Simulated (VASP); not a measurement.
A convergence study with VASP on HfRh (space group P4mm): a few settings are varied, all else stays as given below, so the limit is that of these other settings. The cell's lengths are 1 % over those of the tabulated start and one atom is moved, so it is off equilibrium.

```yaml
crystal:
  lattice:
    - [3.31140, 0.00000, 0.00000]
    - [0.00000, 3.31140, 0.00000]
    - [0.00000, 0.00000, 3.31140]
  atoms:
    - { symbol: Hf, position: [0.00000, 0.00000, 0.00000] }
    - { symbol: Rh, position: [0.51830, 0.50000, 0.50000] }
```

All values below come from PBEsol GGA, VASP's PBE PAW potentials (set 64) (plane waves; VASP). The last row used: LREAL = Auto, 600 eV cut-off, 9×9×9 Γ-centred mesh, first-order Methfessel-Paxton smearing of 0.10 eV, potentials Hf_pv Rh_pv.

Unless said otherwise, spin-orbit coupling is left out, though it shifts the bands of the heavy elements here.

| setting | E (eV/atom) | pressure (GPa) | plane waves |
|---|---|---|---|
| ENCUT = 300, LREAL = .FALSE., PREC = Normal | -10.0990 | -12.76 | 441 |
| ENCUT = 400, LREAL = .FALSE., PREC = Normal | -10.0942 | [?] | 691 |
| ENCUT = 500, LREAL = .FALSE., PREC = Normal | -10.0945 | -12.42 | 940 |
| ENCUT = 600, LREAL = .FALSE., PREC = Normal | -10.0948 | [?] | 1236 |
| ENCUT = 300, LREAL = .FALSE., PREC = Accurate | -10.0992 | -12.73 | 441 |
| ENCUT = 400, LREAL = .FALSE., PREC = Accurate | -10.0942 | -12.91 | 691 |
| ENCUT = 500, LREAL = .FALSE., PREC = Accurate | -10.0945 | -12.42 | 940 |
| ENCUT = 600, LREAL = .FALSE., PREC = Accurate | -10.0948 | -12.48 | 1236 |
| ENCUT = 300, LREAL = Auto, PREC = Normal | -10.0990 | -12.79 | 441 |
| ENCUT = 400, LREAL = Auto, PREC = Normal | -10.0945 | -12.96 | 691 |
| ENCUT = 500, LREAL = Auto, PREC = Normal | -10.0947 | -12.33 | 940 |
| ENCUT = 600, LREAL = Auto, PREC = Normal | -10.0952 | -12.42 | 1236 |
| ENCUT = 300, LREAL = Auto, PREC = Accurate | -10.0994 | -12.73 | 441 |
| ENCUT = 400, LREAL = Auto, PREC = Accurate | -10.0945 | -12.91 | 691 |
| ENCUT = 500, LREAL = Auto, PREC = Accurate | -10.0953 | -12.42 | 940 |
| ENCUT = 600, LREAL = Auto, PREC = Accurate | -10.0955 | -12.47 | 1236 |

Task: What belongs in the gaps?

Result: 
- ENCUT = 600, LREAL = .FALSE., PREC = Normal, pressure (GPa): -12.49
- ENCUT = 400, LREAL = .FALSE., PREC = Normal, pressure (GPa): -12.90

Left out are rungs that failed or repeat a setting and relaxations that didn't move; long series are thinned to 24 rows.

The structure comes from a computed database's HfRh entry (space group no. 221); how it stands against other phases isn't given here. The cell was not relaxed at this level, it is distorted from the ideal structure. The electron count is odd and the run is not spin-polarised, which forces a metal.
